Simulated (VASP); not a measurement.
# ScPd (Pm-3m) in VASP: notebook

ScPd is run at these levels: PBEsol; tasks: single point.

Program: VASP 6.6.1. These are calculated values, not measurements. Logs are shortened: lines on timing, memory, paths and dates and some standing lists are left out, and cuts for length are marked.

## 1. The cell of the first run

The structure is cubic, space group Pm-3m (No. 221). The conventional cell has a = 3.267 Å, b = 3.267 Å, c = 3.267 Å, α = 90.00°, β = 90.00°, γ = 90.00°. Within 3.7 Å of Sc (site symmetry m-3m) lie 8 Pd at 2.83 Å and 6 Sc at 3.27 Å. Within 3.7 Å of Pd (site symmetry m-3m) lie 8 Sc at 2.83 Å and 6 Pd at 3.27 Å.

## 2. Single point, PBEsol

Contents of INCAR:

```
  ALGO = Normal
  EDIFF = 1E-6
  ENCUT = 520
  GGA = PS
  ISIF = 2
  ISMEAR = -1
  LASPH = True
  LCHARG = True
  LELF = True
  LREAL = False
  LVHAR = True
  LWAVE = False
  NBANDS = 18
  NELM = 80
  PREC = Accurate
  SIGMA = 0.05
```

Contents of KPOINTS:

```
k-points
0
Gamma
  8 8 8
```

Contents of POSCAR:

```
ScPd
1.0
    3.2668061670      0.0000000000      0.0000000000
    0.0000000000      3.2668061670      0.0000000000
    0.0000000000      0.0000000000      3.2668061670
Sc Pd
1 1
Direct
    0.0000000000      0.0000000000      0.0000000000
    0.5000000000      0.5000000000      0.5000000000
```

Potentials or basis: VASP PAW PBE potentials, release 64 (Sc_sv, Pd).

The run is started by

```sh
$ cat potpaw_PBE.64/Sc_sv/POTCAR potpaw_PBE.64/Pd/POTCAR > POTCAR
$ mpirun -np 1 vasp_std > vasp.out
```

OUTCAR:

```text
EDIFF = 1E-6
   ENCUT = 520
   GGA = PS
   ISIF = 2
   ISMEAR = -1
   LASPH = True
   LREAL = False
   NELM = 80
   PREC = Accurate

 ion  position               nearest neighbor table
   1  0.000  0.000  0.000-   2 2.83   2 2.83   2 2.83   2 2.83   2 2.83   2 2.83   2 2.83   2 2.83

   2  0.500  0.500  0.500-   1 2.83   1 2.83   1 2.83   1 2.83   1 2.83   1 2.83   1 2.83   1 2.83

  LATTYP: Found a simple cubic cell.
 ALAT       =     3.2668061670

  Lattice vectors:

 A1 = (   3.2668061670,   0.0000000000,   0.0000000000)
 A2 = (   0.0000000000,   3.2668061670,   0.0000000000)
 A3 = (   0.0000000000,   0.0000000000,   3.2668061670)

Analysis of symmetry for initial positions (statically):
=====================================================================
 Subroutine PRICEL returns:
 Original cell was already a primitive cell.

 Routine SETGRP: Setting up the symmetry group for a
 simple cubic supercell.

 Subroutine GETGRP returns: Found 48 space group operations
 (whereof 48 operations were pure point group operations)
 out of a pool of 48 trial point group operations.

The static configuration has the point symmetry O_h .

Analysis of symmetry for dynamics (positions and initial velocities):
=====================================================================
 Subroutine PRICEL returns:
 Original cell was already a primitive cell.

 Routine SETGRP: Setting up the symmetry group for a
 simple cubic supercell.

 Subroutine GETGRP returns: Found 48 space group operations
 (whereof 48 operations were pure point group operations)
 out of a pool of 48 trial point group operations.

The dynamic configuration has the point symmetry O_h .

 Subroutine INISYM returns: Found 48 space group operations
 (whereof 48 operations are pure point group operations),
 and found     1 'primitive' translations

----------------------------------------------------------------------------------------

                                     Primitive cell

  volume of cell :      34.8634

  direct lattice vectors                    reciprocal lattice vectors
     3.266806167  0.000000000  0.000000000     0.306109377  0.000000000  0.000000000
     0.000000000  3.266806167  0.000000000     0.000000000  0.306109377  0.000000000
     0.000000000  0.000000000  3.266806167     0.000000000  0.000000000  0.306109377

  length of vectors
     3.266806167  3.266806167  3.266806167     0.306109377  0.306109377  0.306109377

  position of ions in fractional coordinates (direct lattice)
     0.000000000  0.000000000  0.000000000
     0.500000000  0.500000000  0.500000000

  ion indices of the primitive-cell ions
   primitive index   ion index
                 1           1
                 2           2

----------------------------------------------------------------------------------------

 KPOINTS: k-points

Automatic generation of k-mesh.
 Grid dimensions read from file:
 generate k-points for:    8    8    8

 Generating k-lattice:

  Cartesian coordinates                     Fractional coordinates (reciprocal lattice)
     0.038263672  0.000000000  0.000000000     0.125000000  0.000000000  0.000000000
     0.000000000  0.038263672  0.000000000     0.000000000  0.125000000  0.000000000
     0.000000000  0.000000000  0.038263672     0.000000000  0.000000000  0.125000000

  Length of vectors
     0.038263672  0.038263672  0.038263672

  Shift w.r.t. Gamma in fractional coordinates (k-lattice)
     0.000000000  0.000000000  0.000000000

 Subroutine IBZKPT returns following result:
 ===========================================

 Found     35 irreducible k-points:

 Following reciprocal coordinates:
            Coordinates               Weight
  0.000000  0.000000  0.000000      1.000000
  0.125000  0.000000  0.000000      6.000000
  0.250000  0.000000  0.000000      6.000000
  0.375000  0.000000  0.000000      6.000000
  0.500000  0.000000  0.000000      3.000000
  0.125000  0.125000  0.000000     12.000000
[... 16 lines left out ...]
  0.375000  0.375000  0.125000     24.000000
  0.500000  0.375000  0.125000     24.000000
 [... further k-points ...]
   k-points           NKPTS =     35   k-points in BZ     NKDIM =     35   number of bands    NBANDS=     18
   number of dos      NEDOS =    301   number of ions     NIONS =      2
   total plane-waves  NPLWV =  13824
   dimension x,y,z NGX =    24 NGY =   24 NGZ =   24
   dimension x,y,z NGXF=    48 NGYF=   48 NGZF=   48
   ions per type =               1   1
   NGX,Y,Z   is equivalent  to a cutoff of  12.21, 12.21, 12.21 a.u.
   NGXF,Y,Z  is equivalent  to a cutoff of  24.43, 24.43, 24.43 a.u.
 SYSTEM =  unknown system
   PREC   = accura    normal or accurate (medium, high low for compatibility)
   ISTART =      0    job   : 0-new  1-cont  2-samecut
   ICHARG =      2    charge: 1-file 2-atom 10-const
   ISPIN  =      1    spin polarized calculation?
   LNONCOLLINEAR =      F non collinear calculations
   LSORBIT =      F    spin-orbit coupling
   LASPH  =      T    aspherical Exc in radial PAW
   ENCUT  =  520.0 eV  38.22 Ry    6.18 a.u.   6.07  6.07  6.07*2*pi/ulx,y,z
   NELM   =     80;   NELMIN=  2; NELMDL= -5     # of ELM steps
   EDIFF  = 0.1E-05   stopping-criterion for ELM
   LREAL  =      F    real-space projection
   EDIFFG = 0.1E-04   stopping-criterion for IOM
   NSW    =      0    number of steps for IOM
   IBRION =     -1    ionic relax: 0-MD 1-quasi-New 2-CG
   NFREE  =      0    steps in history (QN), initial steepest desc. (CG)
   ISIF   =      2    stress and relaxation
   ISYM   =      2    0-nonsym 1-usesym 2-fastsym
   POTIM  = 0.5000    time-step for ionic-motion
   TEBEG  =    0.0;   TEEND  =   0.0 temperature during run
   PSTRESS=    0.0 pullay stress
   NELECT =      21.0000    total number of electrons
   NUPDOWN=      -1.0000    fix difference up-down
   EMIN   =  10.00;   EMAX   =-10.00  energy-range for DOS
   EFERMI =   0.00;   METHOD = LEGACY
   ISMEAR =    -1;   SIGMA  =   0.05  broadening in eV -4-tet -1-fermi 0-gaus
   EFERMI_NEDOS =   21; number of points for ismear=-14 and -15
   IALGO  =     38    algorithm
   IMIX   =      4    mixing-type and parameters
     AMIX     =   0.40;   BMIX     =  1.00
     AMIX_MAG =   1.60;   BMIX_MAG =  1.00
  volume/ion in A,a.u.               =      17.43       117.64
  Fermi-wavevector in a.u.,A,eV,Ry     =   1.382583  2.612703 26.008025  1.911536
  Thomas-Fermi vector in A             =   2.507261
   LORBIT       =      0    0 simple, 1 ext, 2 COOP (PROOUT), +10 PAW based schemes
   GGA     = PS    functional components
   LHFCALC =     F    Hartree Fock is set to
   AEXX    =    0.0000 exact exchange contribution
   IVDW    =     0    specifies the selected vdW correction
   LEPSILON=     F    determine dielectric tensor
   LRPA    =     F    only Hartree local field effects (RPA)
 non-spin polarized calculation
  energy-cutoff  :      520.00
  volume of cell :       34.86
 maximum number of plane-waves:       968
   NGX = 13   NGY = 13   NGZ = 13

 number of electron      21.0000001 magnetization

 Free energy of the ion-electron system (eV)
  ---------------------------------------------------
  ext. energy  EPLUGINS =         0.00000000
  ---------------------------------------------------
  free energy    TOTEN  =       -14.33987872 eV

  energy without entropy =      -14.32022836  energy(sigma->0) =      -14.33005354

 E-fermi :   7.6033     XC(G=0): -11.9450

 val. band max:        7.5659880279   @ k =   0.3750   0.1250   0.0000
 cond. band min:       7.6098353021   @ k =   0.3750   0.0000   0.0000
 fundamental gap:      0.0438472742
 Fermi energy:         7.6032845180

 k-point     1 :       0.0000    0.0000    0.0000
  band No.  band energies     occupation
      1     -42.1274      2.00000
      2     -20.7424      2.00000
      3     -20.7424      2.00000
      4     -20.7424      2.00000
      5       0.5894      2.00000
      6       2.6550      2.00000
[... 10 lines left out ...]
     17      15.1313      0.00000
     18      15.1313      0.00000

 k-point     2 :       0.1250    0.0000    0.0000
  band No.  band energies     occupation
      1     -42.1241      2.00000
      2     -20.7776      2.00000
      3     -20.7404      2.00000
      4     -20.7404      2.00000
      5       0.8615      2.00000
      6       2.7451      2.00000
[... 10 lines left out ...]
     17      15.8874      0.00000
     18      15.8874      0.00000

 k-point     3 :       0.2500    0.0000    0.0000
  band No.  band energies     occupation
      1     -42.1162      2.00000
      2     -20.8617      2.00000
      3     -20.7354      2.00000
      4     -20.7354      2.00000
      5       1.6104      2.00000
      6       2.9832      2.00000
[... 10 lines left out ...]
     17      17.6123      0.00000
     18      17.6123      0.00000

 k-point     4 :       0.3750    0.0000    0.0000
  band No.  band energies     occupation
      1     -42.1083      2.00000
      2     -20.9445      2.00000
      3     -20.7304      2.00000
      4     -20.7304      2.00000
      5       2.5289      2.00000
      6       3.2605      2.00000
[... 10 lines left out ...]
     17      19.7528      0.00000
     18      19.7528      0.00000

 k-point     5 :       0.5000    0.0000    0.0000
  band No.  band energies     occupation
      1     -42.1050      2.00000
      2     -20.9784      2.00000
      3     -20.7284      2.00000
      4     -20.7284      2.00000
      5       2.9315      2.00000
      6       3.3915      2.00000
[... 10 lines left out ...]
     17      21.7078      0.00000
     18      21.7408      0.00000

 k-point     6 :       0.1250    0.1250    0.0000
  band No.  band energies     occupation
      1     -42.1209      2.00000
      2     -20.7784      2.00000
      3     -20.7716      2.00000
      4     -20.7381      2.00000
      5       1.1202      2.00000
      6       2.8515      2.00000
[... 10 lines left out ...]
     17      15.0846      0.00000
     18      16.4691      0.00000

 k-point     7 :       0.2500    0.1250    0.0000
  band No.  band energies     occupation
      1     -42.1132      2.00000
      2     -20.8579      2.00000
      3     -20.7683      2.00000
      4     -20.7327      2.00000
      5       1.8185      2.00000
      6       3.0703      2.00000
[... 10 lines left out ...]
     17      16.3408      0.00000
     18      17.9479      0.00000

 k-point     8 :       0.3750    0.1250    0.0000
  band No.  band energies     occupation
      1     -42.1055      2.00000
      2     -20.9391      2.00000
      3     -20.7621      2.00000
      4     -20.7272      2.00000
      5       2.6378      2.00000
      6       3.3271      2.00000
[... 10 lines left out ...]
     17      17.9580      0.00000
     18      19.9207      0.00000
[... 229 lines left out ...]
     17      18.9373      0.00000
     18      19.3572      0.00000

 k-point    20 :       0.2500    0.2500    0.1250
  band No.  band energies     occupation
      1     -42.1029      2.00000
      2     -20.8499      2.00000
      3     -20.8389      2.00000
      4     -20.7584      2.00000
      5       2.5442      2.00000
      6       3.3434      2.00000
[... 10 lines left out ...]
     17      15.2075      0.00000
     18      17.3306      0.00000

 k-point    21 :       0.3750    0.2500    0.1250
  band No.  band energies     occupation
      1     -42.0956      2.00000
      2     -20.9223      2.00000
      3     -20.8348      2.00000
      4     -20.7513      2.00000
      5       2.9413      2.00000
      6       3.3100      2.00000
[... 10 lines left out ...]
     17      16.0104      0.00000
     18      18.4085      0.00000

 k-point    22 :       0.5000    0.2500    0.1250
  band No.  band energies     occupation
      1     -42.0926      2.00000
      2     -20.9540      2.00000
      3     -20.8312      2.00000
      4     -20.7484      2.00000
      5       3.1178      2.00000
      6       3.1932      2.00000
[... 10 lines left out ...]
     17      16.9536      0.00000
     18      17.9486      0.00000

 k-point    23 :       0.3750    0.3750    0.1250
  band No.  band energies     occupation
      1     -42.0887      2.00000
      2     -20.9128      2.00000
      3     -20.9074      2.00000
      4     -20.7437      2.00000
      5       2.8643      2.00000
      6       3.1140      2.00000
[... 10 lines left out ...]
     17      15.2247      0.00000
     18      17.3691      0.00000

 k-point    24 :       0.5000    0.3750    0.1250
  band No.  band energies     occupation
      1     -42.0858      2.00000
      2     -20.9409      2.00000
      3     -20.9051      2.00000
      4     -20.7405      2.00000
      5       2.7983      2.00000
      6       3.0509      2.00000
[... 10 lines left out ...]
     17      15.5190      0.00000
     18      16.3226      0.00000

 [... further k-points ...]

------------------------ aborting loop because EDIFF is reached ----------------------------------------

  FORCE on cell =-STRESS in cart. coord.  units (eV):
  Direction    XX          YY          ZZ          XY          YZ          ZX
  --------------------------------------------------------------------------------------
  -------------------------------------------------------------------------------------
  Total        0.0361223      0.0361223      0.0361223     -0.0000000     -0.0000000      0.0000000
  in kB        1.6600313      1.6600313      1.6600313     -0.0000000     -0.0000000      0.0000000
  external PRESSURE =       1.6600313 kB  Pullay stress =       0.0000000 kB

 VOLUME and BASIS-vectors are now :
 -----------------------------------------------------------------------------
  energy-cutoff  :      520.00
  volume of cell :       34.86
      direct lattice vectors                 reciprocal lattice vectors
     3.266806167  0.000000000  0.000000000     0.306109377  0.000000000  0.000000000
     0.000000000  3.266806167  0.000000000     0.000000000  0.306109377  0.000000000
     0.000000000  0.000000000  3.266806167     0.000000000  0.000000000  0.306109377

 POSITION                                       TOTAL-FORCE (eV/Angst)
 -----------------------------------------------------------------------------------
      0.00000      0.00000      0.00000         0.000000      0.000000      0.000000
      1.63340      1.63340      1.63340         0.000000      0.000000      0.000000
 -----------------------------------------------------------------------------------
    total drift:                                0.000000      0.000000     -0.000000

  FREE ENERGIE OF THE ION-ELECTRON SYSTEM (eV)
  ---------------------------------------------------
  free  energy   TOTEN  =       -14.3398787195 eV

  energy  without entropy=      -14.3202283575  energy(sigma->0) =      -14.33005354
```

Wall time 34 s (1 thread of AMD EPYC 7R13, shared host); peak memory 0.12 GiB.

Results:

```yaml
Free_energy: -14.3399 eV
Pressure: 0.2 GPa
Band_gap_on_the_k_mesh: zero (an odd number of electrons rules out a gap without spin polarisation)
```

Caveat: the PAW data sets were made with another functional, which shifts forces and pressure a little.

## 3. Single point, PBEsol

This run uses another cell than the first one, of 17.69 Å³/atom.

Contents of INCAR:

```
SYSTEM = ScPd
ALGO     = Normal         ! electronic algorithm
EDIFF    = 1E-6           ! SCF threshold, eV
ENCUT    = 520            ! plane-wave cutoff, eV
GGA      = PS             ! functional
ISIF     = 2              ! what is computed and relaxed
ISMEAR   = -1             ! smearing method
LASPH    = .True.         ! aspherical terms in the spheres
LCHARG   = .False.        ! write CHGCAR
LREAL    = .False.        ! projectors in reciprocal space
LWAVE    = .False.        ! write WAVECAR
NBANDS   = 18             ! bands
NELM     = 60             ! most SCF steps
PREC     = Accurate       ! precision mode
SIGMA    = 0.05           ! smearing width, eV
```

Contents of KPOINTS:

```
k-points
0
Gamma
  8 8 8
  0 0 0
```

Contents of POSCAR:

```
ScPd
1.0
    3.2830592016      0.0000000000      0.0000000000
    0.0000000000      3.2830592016      0.0000000000
    0.0000000000      0.0000000000      3.2830592016
Sc Pd
1 1
Direct
    0.0000000000      0.0000000000      0.0000000000
    0.5000000000      0.5000000000      0.5000000000
```

Potentials or basis: VASP PAW PBE potentials, release 64 (Sc_sv, Pd).

The run is started by

```sh
$ cat potpaw_PBE.64/Sc_sv/POTCAR potpaw_PBE.64/Pd/POTCAR > POTCAR
$ mpirun -np 1 vasp_std > vasp.out
```

Run time: 32 s. Hardware: 1 thread of AMD EPYC 7R13, shared host; peak memory 0.12 GiB.

It converged, with:

```
Free energy            : -14.3377 eV
Pressure               : -1.6 GPa
Band gap on the k mesh : zero (an odd number of electrons rules out a gap without spin polarisation)
```

Levels at points of the mesh, in eV from the Fermi level:
| k point | band 7 | band 8 | band 9 | band 10 | band 11 | band 12 | band 13 | band 14 |
| --- | --- | --- | --- | --- | --- | --- | --- | --- |
| (0.00, 0.00, 0.00) | -4.85 | -3.01 | -3.01 | -3.01 | 1.03 | 1.03 | 3.14 | 3.14 |
| (0.50, 0.00, 0.00) | -3.30 | -3.30 | -3.18 | -2.73 | -0.87 | -0.11 | 1.20 | 1.20 |
| (0.50, 0.50, 0.00) | -3.79 | -3.79 | -2.13 | -0.70 | 0.48 | 0.48 | 1.51 | 2.98 |
| (0.50, 0.50, 0.50) | -4.13 | -2.09 | -2.09 | -1.27 | -1.27 | -1.27 | 3.54 | 3.54 |

Caveat: the PAW data sets were made with another functional, which shifts forces and pressure a little.
